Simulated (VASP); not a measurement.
# VN₂H₃Cl₂: screened Coulomb integrals of an active space by constrained RPA

VN₂H₃Cl₂, molecule in box, 8 atoms in the cell. PBE, constrained RPA for the effective Coulomb interaction; PAW potentials N_GW, V_sv_GW, Cl_GW, H_GW (PBE set).

Room added around the molecule (Å): 8; Target states: HOMO-1 to LUMO+1; Empty bands asked for: 423; Cutoff of the response function (eV): 80.

## Input

INCAR.step1:
```
ENCUT = 420
PREC = Accurate
ISMEAR = -1
SIGMA = 0.02
LASPH = T
EDIFF = 1E-7
GGA = PE
ALGO = Normal
NELM = 150
LWAVE = T
LCHARG = F
```

INCAR.step2, as INCAR.step1 but for:
```
- NELM = 150
+ NELM = 40
+ NELMIN = 12
+ NBANDS = 443
+ LOPTICS = T
```

INCAR.step3:
```
SYSTEM = VH3N2Cl2
ENCUT = 420 ; PREC = Accurate
ISMEAR = -1 ; SIGMA = 0.02
LASPH = .True. ; GGA = PE
ALGO = CRPA ; NBANDS = 444
ENCUTGW = 80 ; PRECFOCK = Fast
LOCALIZED_BASIS = BLOCH ; LWAVE = .False.
LCHARG = .False. ; NCRPA_BANDS = 19 20 21 22
NTARGET_STATES = 19 20 21 22
```

KPOINTS:
```
k-points
0
Gamma
  1 1 1
```

POSCAR:
```
VH3N2Cl2
1.0
   10.9500000000      0.0000000000      0.0000000000
    0.0000000000     11.4000000000      0.0000000000
    0.0000000000      0.0000000000     11.2600000000
N V Cl H
2 1 2 3
Direct
    0.4449269400      0.5963947300      0.5868650100
    0.5830273900      0.4080701800      0.5428685600
    0.5055844800      0.5307631600      0.4765985700
    0.3653470300      0.4711579000      0.3550710500
    0.6346529700      0.6456666700      0.3887211400
    0.4003150600      0.6489649100      0.6449289500
    0.5865616400      0.3867192900      0.6296092300
    0.6299223700      0.3510350900      0.4910834800
```

Commands (each step's output is kept before the next begins):
```
cat potpaw_PBE.64/N_GW/POTCAR potpaw_PBE.64/V_sv_GW/POTCAR potpaw_PBE.64/Cl_GW/POTCAR potpaw_PBE.64/H_GW/POTCAR > POTCAR
cp INCAR.step1 INCAR
mpirun -np 4 vasp_std > vasp.out
cp INCAR.step2 INCAR
mpirun -np 4 vasp_std > vasp.out
cp INCAR.step3 INCAR
mpirun -np 4 vasp_std > vasp.out
```

## Result

- Screened Coulomb integral, mean over all pairs of target states (eV): 6.07
- Bare Coulomb integral, mean over all pairs (eV): 8.91
- Screened exchange between different states, mean (eV): 0.30
- Bare exchange between different states, mean (eV): 0.64

Target levels:

| Band | Energy (eV) | Occupation |
|---|---|---|
| 19 | -6.56 | 1.00 |
| 20 | -6.43 | 1.00 |
| 21 | -3.25 | 0.00 |
| 22 | -2.80 | 0.00 |

Screened density-density integrals (eV):

| Band | 19 | 20 | 21 | 22 |
|---|---|---|---|---|
| 19 | 5.98 | 5.78 | 5.73 | 5.75 |
| 20 | 5.78 | 6.00 | 5.69 | 5.88 |
| 21 | 5.73 | 5.69 | 7.20 | 6.50 |
| 22 | 5.75 | 5.88 | 6.50 | 7.28 |

Screened exchange integrals (eV):

| Band | 19 | 20 | 21 | 22 |
|---|---|---|---|---|
| 19 | 5.98 | 0.53 | 0.19 | 0.28 |
| 20 | 0.53 | 6.00 | 0.09 | 0.38 |
| 21 | 0.19 | 0.09 | 7.20 | 0.33 |
| 22 | 0.28 | 0.38 | 0.33 | 7.28 |

Bare density-density integrals (eV):

| Band | 19 | 20 | 21 | 22 |
|---|---|---|---|---|
| 19 | 7.51 | 7.29 | 7.23 | 7.33 |
| 20 | 7.29 | 7.60 | 7.41 | 7.75 |
| 21 | 7.23 | 7.41 | 13.72 | 12.88 |
| 22 | 7.33 | 7.75 | 12.88 | 13.88 |

VASP 6.6.1 took 202 s on 4 cores (AMD EPYC 9R45 (Zen 5)), a shared host.
